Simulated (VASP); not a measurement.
Computed with PBE GGA, VASP's PBE PAW potentials (set 64) (plane waves; VASP).

VASP input:

INCAR:
```
! general
SYSTEM   =  Mg2Sn
PREC     =  Accurate
ENCUT    =  400
LREAL    =  .False.
LASPH    =  .True.

! electronic loop
EDIFF    =  1E-6
NELM     =  100
ALGO     =  Normal
LMAXMIX  =  4

! smearing
ISMEAR   =  1
SIGMA    =  0.1

! functional
GGA      =  PE

! ions
IBRION   =  2
NSW      =  60
ISIF     =  3
EDIFFG   =  -0.01

! output
LWAVE    =  .False.
LCHARG   =  .False.
```

File POSCAR:
```
Mg2Sn
1
    0.0000000000     3.4032727632     3.4032727632
    3.4032727632     0.0000000000     3.4032727632
    3.4032727632     3.4032727632    -0.0000000000
Mg Sn
2 1
Direct
  0.2500000000   0.2500000000   0.2500000000
  0.7500000000   0.7500000000   0.7500000000
  0.0000000000   0.0000000000   0.0000000000
```

KPOINTS:
```
Automatic mesh
0
Gamma
8 8 8
0 0 0
```

POTCAR, in this order: Mg Sn_d (PBE.64 set). Program: vasp_std.

What VASP printed:

**OSZICAR**
```
       N       E                     dE             d eps       ncg     rms          rms(c)
DAV:   1     0.818492462690E+02    0.81849E+02   -0.75628E+03   754   0.121E+03
DAV:   2    -0.122069384832E+01   -0.83070E+02   -0.81321E+02   774   0.278E+02
DAV:   3    -0.756623255374E+01   -0.63455E+01   -0.62485E+01   984   0.803E+01
DAV:   4    -0.771990478171E+01   -0.15367E+00   -0.15365E+00   919   0.139E+01
DAV:   5    -0.772566103665E+01   -0.57563E-02   -0.57562E-02  1067   0.235E+00    0.319E+00
DAV:   6    -0.748882859535E+01    0.23683E+00   -0.27371E-01   914   0.226E+00    0.179E+00
DAV:   7    -0.742684405940E+01    0.61985E-01   -0.21645E-01   899   0.312E+00    0.475E-01
DAV:   8    -0.742828616216E+01   -0.14421E-02   -0.15217E-02   884   0.168E+00    0.163E-01
DAV:   9    -0.742849090134E+01   -0.20474E-03   -0.12358E-03   919   0.493E-01    0.326E-02
DAV:  10    -0.742849507475E+01   -0.41734E-05   -0.98510E-05   878   0.711E-02    0.143E-02
DAV:  11    -0.742851016367E+01   -0.15089E-04   -0.43004E-05   794   0.577E-02    0.878E-03
DAV:  12    -0.742851021979E+01   -0.56119E-07   -0.70101E-07   729   0.997E-03
   1 F= -.74285102E+01 E0= -.74287032E+01  d E =-.742851E+01
       N       E                     dE             d eps       ncg     rms          rms(c)
DAV:   1    -0.742887016812E+01   -0.36000E-03   -0.75496E-03   954   0.145E+00    0.996E-02
DAV:   2    -0.742856949270E+01    0.30068E-03   -0.57625E-04   904   0.398E-01    0.444E-02
DAV:   3    -0.742850628992E+01    0.63203E-04   -0.15995E-04   959   0.201E-01    0.871E-03
DAV:   4    -0.742849962514E+01    0.66648E-05   -0.70019E-06   821   0.247E-02    0.247E-03
DAV:   5    -0.742849869764E+01    0.92750E-06   -0.31144E-07   427   0.572E-03
   2 F= -.74284987E+01 E0= -.74286864E+01  d E =0.115221E-04
       N       E                     dE             d eps       ncg     rms          rms(c)
DAV:   1    -0.742866613610E+01   -0.16651E-03   -0.32100E-03   939   0.944E-01    0.645E-02
DAV:   2    -0.742853557931E+01    0.13056E-03   -0.24462E-04   914   0.260E-01    0.287E-02
DAV:   3    -0.742851094359E+01    0.24636E-04   -0.66756E-05   939   0.130E-01    0.568E-03
DAV:   4    -0.742851073126E+01    0.21233E-06   -0.29163E-06   727   0.159E-02
   3 F= -.74285107E+01 E0= -.74287016E+01  d E =-.511477E-06
```

### OUTCAR
```
------------------------ aborting loop because EDIFF is reached ----------------------------------------
  FORCE on cell =-STRESS in cart. coord.  units (eV):
  Direction    XX          YY          ZZ          XY          YZ          ZX
  --------------------------------------------------------------------------------------
  Total        0.0037645      0.0037645      0.0037645      0.0000000     -0.0000000      0.0000000
  in kB        0.0764666      0.0764666      0.0764666      0.0000000     -0.0000000      0.0000000
  external PRESSURE =       0.0764666 kB  Pullay stress =       0.0000000 kB
  volume of cell :       78.88
      direct lattice vectors                 reciprocal lattice vectors
     0.000000000  3.403863183  3.403863183    -0.146891920  0.146891920  0.146891920
     3.403863183  0.000000000  3.403863183     0.146891920 -0.146891920  0.146891920
     3.403863183  3.403863183  0.000000000     0.146891920  0.146891920 -0.146891920
  FREE ENERGIE OF THE ION-ELECTRON SYSTEM (eV)
  ---------------------------------------------------
  free  energy   TOTEN  =        -7.4285107313 eV

  energy  without entropy=       -7.4290834232  energy(sigma->0) =       -7.42870163

 reached required accuracy - stopping structural energy minimisation
```
(Selected blocks of OUTCAR.)

File CONTCAR:
```
Mg2Sn
   1.00000000000000
     0.0000000000000000    3.4038631834988893    3.4038631834988893
     3.4038631834988893    0.0000000000000000    3.4038631834988893
     3.4038631834988893    3.4038631834988893    0.0000000000000000
  Mg              Sn
     2     1
Direct
     0.2500000000000000    0.2500000000000000    0.2500000000000000
     0.7500000000000000    0.7500000000000000    0.7500000000000000
     0.0000000000000000    0.0000000000000000    0.0000000000000000
```

### OUTCAR
```
 val. band max:        3.9819737188   @ k =  -0.1250   0.1250   0.0000

 cond. band min:       4.1344500725   @ k =   0.3750   0.3750   0.0000


 Fermi energy:         4.0525836436

 k-point     1 :       0.0000    0.0000    0.0000
  band No.  band energies     occupation
      1     -16.8217      2.00000
      2     -16.8217      2.00000
      3     -16.8217      2.00000
      4     -16.7852      2.00000
      5     -16.7852      2.00000
      6      -4.8767      2.00000
      7       4.1395     -0.01128
      8       4.1395     -0.01129
      9       4.1395     -0.01129
     10       5.4393     -0.00000
     11       6.2508      0.00000
     12       6.2508      0.00000
     13       6.2508      0.00000

 k-point     2 :       0.1250    0.0000    0.0000
  band No.  band energies     occupation
      1     -16.8215      2.00000
      2     -16.8212      2.00000
      3     -16.8212      2.00000
      4     -16.7851      2.00000
      5     -16.7851      2.00000
      6      -4.7529      2.00000
      7       2.8591      2.00000
      8       3.9513      2.05285
      9       3.9513      2.05285
     10       5.5787     -0.00000
     11       6.5377      0.00000
     12       6.5377      0.00000
     13       6.9500      0.00000

 k-point     3 :       0.2500    0.0000    0.0000
  band No.  band energies     occupation
      1     -16.8213      2.00000
      2     -16.8201      2.00000
      3     -16.8201      2.00000
      4     -16.7849      2.00000
      5     -16.7849      2.00000
      6      -4.4023      2.00000
      7       1.2314      2.00000
      8       3.6293      2.00000
      9       3.6293      2.00000
     10       5.1238     -0.00000
     11       6.7390      0.00000
     12       6.7390      0.00000
     13       8.5030      0.00000

 k-point     4 :       0.3750    0.0000    0.0000
  band No.  band energies     occupation
      1     -16.8211      2.00000
      2     -16.8190      2.00000
      3     -16.8190      2.00000
...
```

Unless said otherwise, spin-orbit coupling is left out, though it shifts the bands of the heavy elements here.

The compound is Mg2Sn in the antifluorite structure. This run relaxes it. Symmetry was kept, so distortions that lower it aren't found. The start is the result of an earlier pass.
